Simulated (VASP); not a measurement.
Computed with PBE GGA, VASP's PBE PAW potentials (set 64) (plane waves; VASP).

A VASP calculation is set up with these files.

**INCAR**
```
SYSTEM = MgSe
PREC = Accurate; ENCUT = 480; LREAL = .FALSE.
LASPH = .TRUE.
EDIFF = 1E-7; NELM = 100; ALGO = Normal
LMAXMIX = 4
ISMEAR = 0; SIGMA = 0.05
GGA = PE
IBRION = 2; NSW = 30; ISIF = 2
EDIFFG = -0.01
LWAVE = .FALSE.; LCHARG = .FALSE.
```

**POSCAR**
```
MgSe
1
    0.0000000000     2.7518329873     2.7931104821
    2.7931104821     0.0000000000     2.7931104821
    2.7931104821     2.7518329873     0.0000000000
Mg Se
1 1
Direct
  0.0000000000   0.0000000000   0.0000000000
  0.5000000000   0.5000000000   0.5000000000
```

KPOINTS:
```
Automatic mesh
0
Gamma
8 8 8
0 0 0
```

POTCAR, in this order: Mg Se (PBE.64 set). Program: vasp_std.

The resulting files:

**OSZICAR**
```
       N       E                     dE             d eps       ncg     rms          rms(c)
DAV:   1     0.234965670340E+02    0.23497E+02   -0.33230E+03   952   0.744E+02
DAV:   2    -0.675366301500E+01   -0.30250E+02   -0.28770E+02  1192   0.961E+01
DAV:   3    -0.780339624015E+01   -0.10497E+01   -0.10497E+01  1112   0.252E+01
DAV:   4    -0.780733066644E+01   -0.39344E-02   -0.39344E-02  1472   0.182E+00
DAV:   5    -0.780733768585E+01   -0.70194E-05   -0.70194E-05  1176   0.518E-02    0.290E+00
DAV:   6    -0.752832331080E+01    0.27901E+00   -0.60776E-01  1048   0.358E+00    0.182E+00
DAV:   7    -0.748316721668E+01    0.45156E-01   -0.23899E-01  1184   0.240E+00    0.921E-01
DAV:   8    -0.748234187949E+01    0.82534E-03   -0.10244E-02  1080   0.735E-01    0.210E-01
DAV:   9    -0.748229796571E+01    0.43914E-04   -0.14582E-04  1360   0.880E-02    0.128E-01
DAV:  10    -0.748231783608E+01   -0.19870E-04   -0.19940E-04  1168   0.775E-02    0.274E-02
DAV:  11    -0.748231213660E+01    0.56995E-05   -0.24596E-05  1088   0.244E-02    0.106E-02
DAV:  12    -0.748231224624E+01   -0.10964E-06   -0.21534E-06  1216   0.864E-03    0.163E-03
DAV:  13    -0.748231221247E+01    0.33770E-07   -0.17458E-08   720   0.116E-03
   1 F= -.74823122E+01 E0= -.74823122E+01  d E =-.748231E+01
```

OUTCAR:
```
------------------------ aborting loop because EDIFF is reached ----------------------------------------
  FORCE on cell =-STRESS in cart. coord.  units (eV):
  Direction    XX          YY          ZZ          XY          YZ          ZX
  --------------------------------------------------------------------------------------
  Total       -0.5382474     -0.2597322     -0.5382474      0.0000000      0.0000000      0.0000000
  in kB      -20.0846498     -9.6918822    -20.0846498      0.0000000      0.0000000      0.0000000
  external PRESSURE =     -16.6203939 kB  Pullay stress =       0.0000000 kB
  volume of cell :       42.94
      direct lattice vectors                 reciprocal lattice vectors
     0.000000000  2.751832987  2.793110482    -0.179011895  0.181697073  0.179011895
     2.793110482  0.000000000  2.793110482     0.179011895 -0.181697073  0.179011895
     2.793110482  2.751832987  0.000000000     0.179011895  0.181697073 -0.179011895
 POSITION                                       TOTAL-FORCE (eV/Angst)
 -----------------------------------------------------------------------------------
      0.00000      0.00000      0.00000         0.000000      0.000000      0.000000
      2.79311      2.75183      2.79311         0.000000     -0.000000     -0.000000
 -----------------------------------------------------------------------------------
    total drift:                                0.000000      0.000000      0.000000
  FREE ENERGIE OF THE ION-ELECTRON SYSTEM (eV)
  ---------------------------------------------------
  free  energy   TOTEN  =        -7.4823122125 eV

  energy  without entropy=       -7.4823122125  energy(sigma->0) =       -7.48231221

 reached required accuracy - stopping structural energy minimisation
```
(Selected blocks of OUTCAR.)

The compound is MgSe in the rock salt structure. This cell was strained or had an atom moved on purpose.
